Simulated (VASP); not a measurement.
Method: PBEsol GGA, VASP's PBE PAW potentials (set 64) (plane waves; VASP).

The input files of a VASP run:

KPOINTS:
```
Automatic
0
Gamma
 8 8 8
```

POSCAR:
```
SrVO3
1
    3.7569089176     0.0000000000     0.0000000000
   -0.0000000000     3.7569089176    -0.0000000000
   -0.0000000000    -0.0000000000     3.7569089176
Sr V O
1 1 3
Direct
  0.0000000000   0.0000000000   0.0000000000
  0.5000000000   0.5000000000   0.5000000000
  0.5000000000   0.0000000000   0.5000000000
  0.0000000000   0.5000000000   0.5000000000
  0.5000000000   0.5000000000   0.0000000000
```

INCAR:
```
SYSTEM=SrVO3
PREC=Accurate; ENCUT=620; LREAL=.FALSE.
LASPH=.TRUE.
EDIFF=1E-6; NELM=100; ALGO=Normal
LMAXMIX=4
ISMEAR=1; SIGMA=0.1
GGA=PS
IBRION=2; NSW=40; ISIF=3
EDIFFG=-0.02; PSTRESS=100
LWAVE=.FALSE.; LCHARG=.FALSE.
```

POTCAR, in this order: Sr_sv V_sv O (PBE.64 set). Program: vasp_std.

What does the run give for the energy per atom (σ→0), pressure, band gap (on the k-mesh)?

The energy per atom (σ→0) comes out as -8262 meV/atom, without the pressure–volume term that PSTRESS adds to F and E0 in the last line of OSZICAR. The band gap (on the k-mesh) comes out as none (metal, semimetal or under 0.01 eV). The pressure is 10.06 GPa.

### OSZICAR
```
...
DAV:   8    -0.413246725813E+02    0.51267E+00   -0.38795E+00  1872   0.193E+01    0.201E+00
DAV:   9    -0.413159216581E+02    0.87509E-02   -0.17162E-01  2072   0.348E+00    0.109E+00
DAV:  10    -0.413126894264E+02    0.32322E-02   -0.34846E-02  2008   0.186E+00    0.284E-01
DAV:  11    -0.413124877581E+02    0.20167E-03   -0.24741E-03  1936   0.433E-01    0.111E-01
DAV:  12    -0.413124933993E+02   -0.56412E-05   -0.96914E-05  2368   0.834E-02    0.875E-02
DAV:  13    -0.413124685817E+02    0.24818E-04   -0.14708E-04  1960   0.117E-01    0.183E-02
DAV:  14    -0.413124694531E+02   -0.87150E-06   -0.68995E-06  2248   0.176E-02
   1 F= -.38002824E+02 E0= -.38002019E+02  d E =-.380028E+02
```

The compound is SrVO3 in the cubic perovskite structure. It was relaxed first under an external pressure of 10 GPa. The run is not spin-polarised, so no magnetic state was tried. The electron count is odd and the run is not spin-polarised, which forces a metal.
